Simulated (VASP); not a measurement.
Level of theory: HSE06 screened hybrid, VASP's PBE PAW potentials (set 64) (plane waves; VASP).

The input files of a VASP run:

### INCAR
```
LCHARG  =  .FALSE.
GGA  =  PE   ! PBE
SIGMA  =  0.01   ! width (eV)
LASPH  =  .TRUE.   ! aspherical one-centre terms
HFSCREEN  =  0.2
PRECFOCK  =  Fast
ENCUT  =  300   ! plane-wave cut-off (eV)
ISMEAR  =  0   ! Gaussian
AEXX  =  0.25
EDIFF  =  1E-6
PREC  =  Accurate
LREAL  =  .FALSE.   ! projection in real space or not
ALGO  =  Normal
ISIF  =  2
LWAVE  =  .FALSE.
ISYM  =  3
SYSTEM  =  GeSe
LMAXMIX  =  4   ! l cut-off of mixed one-centre charges
NELM  =  100   ! most electronic steps
LHFCALC  =  .TRUE.
```

**KPOINTS**
```
Automatic mesh
0
G
1 3 2
0 0 0
```

### POSCAR
```
GeSe
1
   11.3989820000     0.0000000000     0.0000000000
    0.0000000000     3.8352870000     0.0000000000
    0.0000000000     0.0000000000     4.7235970000
Ge Se
4 4
Direct
  0.1291000000   0.2500000000   0.1190000000
  0.8709000000   0.7500000000   0.8810000000
  0.3709000000   0.7500000000   0.6190000000
  0.6291000000   0.2500000000   0.3810000000
  0.8492800000   0.2500000000   0.5154700000
  0.1507200000   0.7500000000   0.4845300000
  0.6507200000   0.7500000000   0.0154700000
  0.3492800000   0.2500000000   0.9845300000
```

POTCAR, in this order: Ge_d Se (PBE.64 set). Program: vasp_std.

At this cut-off the stress carries a Pulay error, which pulls relaxed volumes low. Gaps are read on the run's mesh, which can miss a band edge.

**Question.** What does the run give for the energy per atom (σ→0), pressure, band gap (on the k-mesh)?

**Answer.** 
```yaml
energy per atom (σ→0): -5.057 eV/atom
band gap (on the k-mesh): 1.58 eV
pressure: -24.2 kbar
```

**OSZICAR**
```
...
DAV:  13    -0.404561039822E+02    0.52750E-04   -0.21452E-04   432   0.519E-02    0.101E-01
DAV:  14    -0.404561040812E+02   -0.99002E-07   -0.35700E-05   400   0.304E-02    0.571E-02
DAV:  15    -0.404561056539E+02   -0.15727E-05   -0.80812E-06   360   0.213E-02    0.321E-02
DAV:  16    -0.404561086016E+02   -0.29477E-05   -0.48302E-06   360   0.155E-02    0.183E-02
DAV:  17    -0.404561108340E+02   -0.22323E-05   -0.17848E-06   264   0.127E-02    0.111E-02
DAV:  18    -0.404561120937E+02   -0.12597E-05   -0.85697E-07   280   0.932E-03    0.697E-03
DAV:  19    -0.404561127728E+02   -0.67918E-06   -0.48575E-07   256   0.805E-03
   1 F= -.40456113E+02 E0= -.40456113E+02  d E =-.214125E-22
```

The structure comes from a computed database's GeSe entry; how it stands against other phases isn't given here. The cell was not relaxed at this level. The k-mesh is coarse (spacing up to 0.67 per Å, 2π included), so the numbers may not be converged in it. The run is one of a series of settings (KPOINTS 1×3×2 Γ-centred mesh against the base run), some of them coarse on purpose.
